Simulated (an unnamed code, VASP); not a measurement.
# AlZn2PS2: VASP beside the unnamed code

One calculation is typed for both programs; each brings its own data sets. How far apart do they land? The cell is generated by rule, not measured, and may not be a known phase. The cell is taken from a series of runs on this material, whose earlier steps may have relaxed, scaled, displaced or heated it; both programs get it as it stands.

Main program and level: unnamed code; plane waves, with VASP 6.6.1 beside it; LDA.

The structure was built from a prototype and need not be the compound's stable phase.

**1. The structure**

The structure is orthorhombic, space group Imm2 (No. 44). The conventional cell has a = 3.792 Å, b = 3.804 Å, c = 15.850 Å, α = 90.00°, β = 90.00°, γ = 90.00°. Al has 2 P at 2.28 Å and 2 S at 2.36 Å nearest. Nearest to P lie 2 Al at 2.28 Å and 2 Zn at 2.29 Å. S has 4 Zn at 2.27 to 2.35 Å nearest. S has 2 Zn at 2.34 Å and 2 Al at 2.36 Å nearest. Nearest to Zn lie 2 P at 2.29 Å and 2 S at 2.35 Å. Nearest to Zn lie 4 S at 2.27 to 2.34 Å. Farther neighbours and most contacts between anions are not listed.

**2. The unnamed code: relaxation of cell and atoms, LDA**

The unnamed code runs on its default PAW (the set named soft_2) files.

The relaxed volume is the usual yardstick between codes: in a stiff, nearly cubic crystal its relative difference is about their pressure difference at one cell divided by the bulk modulus.

The input, input.yaml:

```yaml
crystal:
  lattice:
    - [2.6812232783, 2.6812232783, 0.0]
    - [-2.6899220139, 2.6899220139, 0.0]
    - [2.6855726461, -0.0043493678, 7.9252236412]
  atoms:
    - { symbol: Al, position: [-0.0038154087, 0.0038154087, 0.0076308174] }
    - { symbol: P, position: [0.4158642377, 0.0841357623, 0.1682715247] }
    - { symbol: S, position: [0.7482974236, 0.7517025764, 0.5034051528] }
    - { symbol: S, position: [0.0838418846, 0.4161581154, 0.8323162307] }
    - { symbol: Zn, position: [0.3356025034, 0.6643974966, 0.3287949931] }
    - { symbol: Zn, position: [0.6702093594, 0.3297906406, 0.6595812812] }
kpoints:
  mp_grid: { grid: [6, 6, 6] }
hamiltonian:
  xc: lda
scf:
  occupations: { method: gaussian, width: 0.02 }
output:
  forces: true
  stress: true
  eigenvalues: true
relax:
  adjacent_minimum: "off"
  f_tol: 0.005
  max_steps: 80
  cell: { stress_tol: 0.05 }
```

The run is started by

```
> dft run input.yaml --threads 8 --pin off --max-ram 14336MiB --backend cpu --events-out ev --progress --plain --runs-dir out
```

Numbers of over 12 decimals in the logs are rounded to 6 here.

The program printed:

```text
Engine: dft, x86_64-unknown-linux-gnu
Pseudopotentials: kind: paw
Pseudopotential: Al, paw, valence charge 3, recommended cutoff 420 eV (normal), Al.paw
Pseudopotential: P, paw, valence charge 5, recommended cutoff 420 eV (normal), P.paw
Pseudopotential: S, paw, valence charge 6, recommended cutoff 420 eV (normal), S.paw
Pseudopotential: Zn, paw, valence charge 12, recommended cutoff 420 eV (normal), Zn.paw
Functional definition: SPW92
  exchange = slater_x
  correlation = pw_c
Crystal: 6 atoms, lattice volume = 114.318 Å³
Basis set: ecut = 420 eV, 2223 PW (Γ)
Bands: 28, of which v1, the nominal top of the filled ones, is band 22 counted from 1 (21 counted from 0)
Symmetry: 4 space group operations
Space group: Imm2 (ITA 44), of the structure as read, at distance tolerance 4.9e-5 Å
k-points: 46 of 216 (time reversal used)
Non-local potential: Al, projectors of the file, l = 0: 2, l = 1: 2, l = 2: 1
Non-local potential: P, projectors of the file, l = 0: 2, l = 1: 2, l = 2: 2
Non-local potential: S, projectors of the file, l = 0: 2, l = 1: 2, l = 2: 2
Non-local potential: Zn, projectors of the file, l = 0: 2, l = 1: 2, l = 2: 3, l = 3: 1
PAW form: soft (Blöchl's): semilocal exchange-correlation on the pseudo side does not see the compensation charge
PAW frozen core: Al, regenerated for the run's functional, and the local potential with it (the file was generated under x = pbe(κ = 0.804, μ = 0.219515), c = pbe(β = 0.066725))
PAW frozen core: P, regenerated for the run's functional, and the local potential with it (the file was generated under x = pbe(κ = 0.804, μ = 0.219515), c = pbe(β = 0.066725))
PAW frozen core: S, regenerated for the run's functional, and the local potential with it (the file was generated under x = pbe(κ = 0.804, μ = 0.219515), c = pbe(β = 0.066725))
PAW frozen core: Zn, regenerated for the run's functional, and the local potential with it (the file was generated under x = pbe(κ = 0.804, μ = 0.219515), c = pbe(β = 0.066725))
PAW one-centre angular grid: Al, 110 points (default); XC on 64 Gauss nodes
PAW one-centre angular grid: P, 110 points (default); XC on 64 Gauss nodes
PAW one-centre angular grid: S, 110 points (default); XC on 64 Gauss nodes
PAW one-centre angular grid: Zn, 590 points (default); XC on 64 Gauss nodes
Initial density: superposition of atomic densities (neutral atoms: chi_scale 0, normalization atom), corrected by the library's trained network
Initial wavefunctions: pseudopotential atomic-orbital guess
Functional: x = slater, c = lda
SCF iter   1: F=—  HF=-9474.755265 eV  |F-HF|=—  |Δ(HF+E_count)|=         —  Δρ=6.19e-3  dr2=4.29e-2  ethr=1.77e-3  ⟨swp⟩=7.8  Hψ=7021  notcnv=0
preconditioner: auto → Resta (q_TF=auto, 2.327 Å⁻¹)  ε∞=6.1  [insulator: Δε(μ)=1.467 eV  Ē_g=10.192 eV  σ=0.020 eV  W_gap=1.00  n_scr=20 (ndim 8)  ℏωp=23.0 eV  f_vac=0.001  D(μ)=0.00/eV (n_scr^D=0)  ε∞_Penn≈6.1]
SCF iter   2: F=—  HF=-9474.743796 eV  |F-HF|=—  |Δ(HF+E_count)|=   1.15e-2  Δρ=2.94e-3  dr2=1.19e-2  ethr=9.76e-5  ⟨swp⟩=2.7  Hψ=2630  notcnv=0  defer=72
SCF iter   3: F=—  HF=-9474.741563 eV  |F-HF|=—  |Δ(HF+E_count)|=   2.23e-3  Δρ=2.11e-3  dr2=2.67e-3  ethr=2.70e-5  ⟨swp⟩=2.9  Hψ=2383  notcnv=0  defer=72
SCF iter   4: F=—  HF=-9474.740081 eV  |F-HF|=—  |Δ(HF+E_count)|=   1.48e-3  Δρ=3.67e-4  dr2=1.43e-4  ethr=6.07e-6  ⟨swp⟩=2.0  Hψ=2293  notcnv=0  defer=72
SCF iter   5: F=—  HF=-9474.740065 eV  |F-HF|=—  |Δ(HF+E_count)|=   1.58e-5  Δρ=8.67e-5  dr2=1.18e-5  ethr=3.26e-7  ⟨swp⟩=3.0  Hψ=2396  notcnv=0  defer=72
SCF iter   6: F=—  HF=-9474.740066 eV  |F-HF|=—  |Δ(HF+E_count)|=   8.98e-7  Δρ=7.86e-5  dr2=4.51e-6  ethr=2.68e-8  ⟨swp⟩=2.0  Hψ=2095  notcnv=0  defer=72
SCF iter   7: F=—  HF=-9474.740064 eV  |F-HF|=—  |Δ(HF+E_count)|=   1.69e-6  Δρ=2.53e-5  dr2=6.65e-7  ethr=1.02e-8  ⟨swp⟩=2.0  Hψ=2084  notcnv=0  defer=72
SCF iter   8: F=-9474.740064 eV  HF=-9474.740064 eV  |F-HF|=6.39e-9  |Δ(HF+E_count)|=   8.74e-8  Δρ=5.92e-6  dr2=4.85e-8  ethr=2.27e-10  ⟨swp⟩=8.7  Hψ=7081  notcnv=0
SCF 1 converged in 8 iterations: F = -9474.740064 eV  dr2 = 4.85e-8
  greatest PAW one-centre occupation: 0.984 electrons in one spin orbital (limit 2), on the Zn atom at site 5 (counted from 0), in its partial waves of l = 2
relax step   1: F+E_penalty+E_count = -9474.74006402 eV  Δ(F+E_penalty+E_count) = +0.000e0 eV  max|allowed force component| = 3.752e-2 eV/Å  Δτ_max = 0.0000 Å  P = +0.026 GPa  Ω = 114.318 Å³  (8 SCF iters, dr2 threshold 1.00e-7 eV, accepted)
[...]
relax step   2: F+E_penalty+E_count = -9474.74014507 eV  Δ(F+E_penalty+E_count) = -8.105e-5 eV  max|allowed force component| = 1.554e-2 eV/Å  Δτ_max = 0.0014 Å  P = +0.009 GPa  Ω = 114.337 Å³  energy of the carried Pulay correction = -6.336e-6 eV  (4 SCF iters, dr2 threshold 8.80e-8 eV, accepted)
[...]
relax step   3: F+E_penalty+E_count = -9474.74017924 eV  Δ(F+E_penalty+E_count) = -3.417e-5 eV  max|allowed force component| = 2.800e-3 eV/Å  Δτ_max = 0.0015 Å  P = -0.007 GPa  Ω = 114.368 Å³  energy of the carried Pulay correction = -1.640e-5 eV  (5 SCF iters, dr2 threshold 1.51e-8 eV, accepted)
[...]
relax step   4: F+E_penalty+E_count = -9474.74019958 eV  Δ(F+E_penalty+E_count) = -2.034e-5 eV  max|allowed force component| = 2.803e-3 eV/Å  Δτ_max = 0.0000 Å  P = -0.007 GPa  Ω = 114.368 Å³  stress off target by 2.00e-2 GPa  SCF on the basis re-selected at this cell (its energy is not comparable with the rows above)  (5 SCF iters)
basis re-selected at this cell: Δ(F+E_penalty+E_count) = -2.034e-5 eV, ΔP = -0.000 GPa vs the last step (what re-selecting the basis moved, of the pressure what is left beyond the Pulay correction that the steps carried, after the strain that the cell walked since its last selection, with what the two solves' SCF thresholds leave and, on support functions, any second-order correction that the steps lacked; it is no m [...]
SCF converged after 5 iterations
Free energy (F): -9474.740200 eV
Harris-Foulkes:  -9474.740200 eV  (|F-HF|=2.73e-11)
Internal energy: -9474.740200 eV  (E = F + TS)
E sigma→0 (E₀):  -9474.740200 eV
Fermi energy:    7.196610 eV
--- Per-component energies (eV) ---
  E_band       = 11.185808
  E_kinetic    = 575.141136
  E_local      = -4667.569998  (includes V_loc(G=0)·N_el)
  E_nonlocal   = 1336.971416
  E_hartree    = 1978.970240
  E_xc         = -566.462872
  E_vxc        = -375.708723  (∫ρ·V_xc dr)
  E_paw        = -5631.436854  (= ΣΔE_a)
  E_vpaw       = -815.587622  (= ΣTr[D̂ρ^β])
  E_aug_tail   = -0.000729  (compensation charges beyond the density's cutoff)
  E_ewald      = -2503.946284
  E_core_change = 3.593746  (= ΣΔE_core)
  E_smearing   = -0.000000  (= −TS)
  E_closure    = 0.000000  (closes the sum)
  Σ components = -9474.740200   (vs F -9474.740200, Δ=0.00e0)
--- Forces (eV/Å), atoms counted from 1 ---
  atom   1  Al    -0.00000000    -0.00000000    -0.00179958
  atom   2  P      0.00000000     0.00000000     0.00185645
  atom   3  S      0.00000000    -0.00000000    -0.00175510
  atom   4  S      0.00000000     0.00000000    -0.00177422
  atom   5  Zn    -0.00000000    -0.00000000     0.00066218
  atom   6  Zn    -0.00000000    -0.00000000     0.00280108
  max |Σ_I F_I| component: 9.19e-6 eV/Å
--- Stress (GPa, compression-positive) ---
       -0.007605      -0.012358       0.000000
       -0.012358      -0.007605      -0.000000
        0.000000      -0.000000      -0.005449
  P = ⅓ Tr σ = -0.0069 GPa (-0.069 kbar)
--- Band table (eV; the first three rows and the last of 46) ---
  k-point 0: bands = [... 18 lower, 4.2165, 5.8754, 5.8928, 6.4129, 7.9294, 8.6791, 9.0233, 9.6496, ... 2 higher]
  k-point 1: bands = [... 18 lower, 4.3324, 5.5670, 5.7969, 6.3477, 8.0567, 8.7601, 9.0864, 9.6519, ... 2 higher]
  k-point 2: bands = [... 18 lower, 4.6209, 4.9422, 5.5591, 6.2123, 8.0846, 8.9118, 9.3604, 9.9252, ... 2 higher]
  k-point 45: bands = [... 18 lower, 3.0212, 3.0444, 3.8730, 4.1294, 8.3785, 9.0959, 9.3707, 9.9530, ... 2 higher]
--- Relaxed structure (3 steps of the walk, 3 accepted, 1 SCFs on fresh bases) ---
  F+E_penalty+E_count = -9474.74019958 eV   max|allowed force component| = 2.803e-3 eV/Å   (the final SCF, on the basis selected at the relaxed cell)
  cell:  # Å, volume = 114.3676 Å³
    - [2.682033, 2.682033, 0]
    - [-2.690518, 2.690518, 0]
    - [2.686275, -0.00424241, 7.924522]
  atoms:
    - { symbol: Al, position: [-0.00371657, 0.00371657, 0.00743313] }
    - { symbol: P, position: [0.415807, 0.084193, 0.168387] }
    - { symbol: S, position: [0.748194, 0.751806, 0.503612] }
    - { symbol: S, position: [0.083677, 0.416323, 0.832646] }
    - { symbol: Zn, position: [0.335743, 0.664257, 0.328515] }
    - { symbol: Zn, position: [0.670296, 0.329704, 0.659408] }
```

Wall time 6.4 s (8 threads of Intel Xeon Platinum 8488C (Sapphire Rapids), shared host); peak memory 0.6 GiB.

Reading the cycles: dr2 is the Hartree energy of the density residual (eV), the measure of convergence; HF is the Harris–Foulkes estimate of the energy, which meets the free energy F at convergence.

**3. VASP: relaxation of cell and atoms, LDA**

The same cell, functional (in two slightly different forms), mesh and smearing now go to VASP, with its own data sets.

Lines of VASP's logs that name or quote its potential files are left out.

The input, INCAR:

```
SYSTEM = AlZn2PS2
PREC = Accurate
ENCUT = 500
EDIFF = 1E-07
NELM = 120
ISMEAR = 0
SIGMA = 0.02
LREAL = .FALSE.
ALGO = Normal
GGA = PW92
NBANDS = 28
LORBIT = 11
LWAVE = .FALSE.
LCHARG = .FALSE.
ISIF = 3
IBRION = 2
NSW = 80
EDIFFG = -0.005
LASPH = .TRUE.
GGA_COMPAT = .FALSE.
NELMIN = 4
EFERMI = MIDGAP
KPAR = 2
```

The input, POSCAR:

```
AlZn2PS2
1.0
    2.6812230000      2.6812230000      0.0000000000
   -2.6899220000      2.6899220000      0.0000000000
    2.6855730000     -0.0043490000      7.9252240000
Al P S Zn
1 1 2 2
Direct
    0.9961845859      0.0038154127      0.0076308253
    0.4158642694      0.0841357292      0.1682714583
    0.7482974599      0.7517025387      0.5034050773
    0.0838419190      0.4161580796      0.8323161591
    0.3356025002      0.6643974985      0.3287949968
    0.6702093832      0.3297906154      0.6595812308
```

The input, KPOINTS:

```
Automatic mesh
0
Gamma
6 6 6
0 0 0
```

PAW data sets: Al, P, S and Zn (LDA family, release 64).

The run is started by

```
> mpirun -np 2 vasp_std
```

The program printed:

```text
[banner, memory and clock lines left out]
running    2 mpi-ranks, on    1 nodes
 distrk:  each k-point on    1 cores,    2 groups
 distr:  one band on    1 cores,    1 groups

 POSCAR found type information on POSCAR AlP S Zn
 POSCAR found :  4 types and       6 ions
|                                                                             |
|               ----> ADVICE to this user running VASP <----                  |
|                                                                             |
|     You enforced a specific xc type in the INCAR file but a different       |
|     [... a line on the potential file left out ...]
|     I HOPE YOU KNOW WHAT YOU ARE DOING!                                     |
|                                                                             |

 LDA part: xc-table for (Slater(with rela. corr.)+PW92), standard interpolation
 POSCAR, INCAR and KPOINTS ok, starting setup
 FFT: planning ... GRIDC
 FFT: planning ... GRID_SOFT
 FFT: planning ... GRID
 WAVECAR not read
 entering main loop
       N       E                     dE             d eps       ncg     rms          rms(c)
DAV:   1     0.286537524321E+03    0.28654E+03   -0.19442E+04  2576   0.164E+03
DAV:   2     0.242158162663E+01   -0.28412E+03   -0.27444E+03  2704   0.355E+02
DAV:   3    -0.281922194749E+02   -0.30614E+02   -0.30214E+02  2968   0.117E+02
DAV:   4    -0.292720687183E+02   -0.10798E+01   -0.10773E+01  3208   0.220E+01
DAV:   5    -0.292896258425E+02   -0.17557E-01   -0.17553E-01  3224   0.290E+00    0.115E+01
DAV:   6    -0.277193771696E+02    0.15702E+01   -0.33231E+00  3616   0.534E+01    0.854E+00
DAV:   7    -0.276737975381E+02    0.45580E-01   -0.37904E+00  2904   0.117E+01    0.375E+00
DAV:   8    -0.276432818512E+02    0.30516E-01   -0.33085E-01  3284   0.651E+00    0.158E+00
DAV:   9    -0.276374477300E+02    0.58341E-02   -0.55003E-02  3348   0.568E+00    0.245E-01
DAV:  10    -0.276369106575E+02    0.53707E-03   -0.99475E-03  3232   0.201E+00    0.161E-01
DAV:  11    -0.276369713108E+02   -0.60653E-04   -0.18302E-03  4016   0.569E-01    0.105E-01
DAV:  12    -0.276369942019E+02   -0.22891E-04   -0.56665E-04  3628   0.380E-01    0.415E-02
DAV:  13    -0.276369741321E+02    0.20070E-04   -0.12758E-04  3744   0.231E-01    0.195E-02
DAV:  14    -0.276369742327E+02   -0.10061E-06   -0.19637E-05  3276   0.672E-02    0.733E-03
DAV:  15    -0.276369744036E+02   -0.17086E-06   -0.22985E-06  3328   0.113E-02    0.529E-03
DAV:  16    -0.276369744757E+02   -0.72079E-07   -0.38429E-07  2760   0.116E-02
   1 F= -.27636974E+02 E0= -.27636974E+02  d E =-.276370E+02
[...]
2 F= -.27637205E+02 E0= -.27637205E+02  d E =-.230470E-03
[...]
3 F= -.27637217E+02 E0= -.27637217E+02  d E =-.242728E-03
[...]
4 F= -.27637261E+02 E0= -.27637261E+02  d E =-.441613E-04
[...]
5 F= -.27637274E+02 E0= -.27637274E+02  d E =-.567403E-04
[...]
6 F= -.27637275E+02 E0= -.27637275E+02  d E =-.574327E-04
 curvature:  -1.06 expect dE=-0.140E-04 dE for cont linesearch -0.145E-07
 trial: gam= 0.23034 g(F)=  0.847E-05 g(S)=  0.478E-05 ort =-0.986E-06 (trialstep = 0.114E+01)
 search vector abs. value=  0.165E-04
 bond charge predicted
       N       E                     dE             d eps       ncg     rms          rms(c)
DAV:   1    -0.276373125343E+02   -0.37836E-04   -0.35710E-03  3068   0.444E-01    0.415E-02
DAV:   2    -0.276372910647E+02    0.21470E-04   -0.13455E-04  3296   0.203E-01    0.187E-02
DAV:   3    -0.276372855207E+02    0.55441E-05   -0.11389E-05  3124   0.282E-02    0.946E-03
DAV:   4    -0.276372838379E+02    0.16828E-05   -0.27720E-06  3004   0.137E-02    0.268E-03
DAV:   5    -0.276372837971E+02    0.40745E-07   -0.59752E-07  2828   0.883E-03
   7 F= -.27637284E+02 E0= -.27637284E+02  d E =-.916026E-05
 trial-energy change:   -0.000009  1 .order   -0.000008   -0.000015   -0.000002
 step:   1.2773(harm=  1.3265)  dis= 0.00046  next Energy=   -27.637284 (dE=-0.928E-05)
 reached required accuracy - stopping structural energy minimisation
```

(Part 1 of 2 ends here.)

[Lines on the potential files, build, host, timing and source positions are cut from VASP's logs without a mark.]

[Logs are printed without paths, hosts, clocks, repeated set-up lines and the standing remarks that a program may print on its own settings, such as how far it seeks lower states.]

[Hosts, paths, dates, database ids (printed as entryN), source tags and the programs' standing remarks are cut or masked in the printed files.]

[VASP runs that did not converge can be left out without a line of their own.]
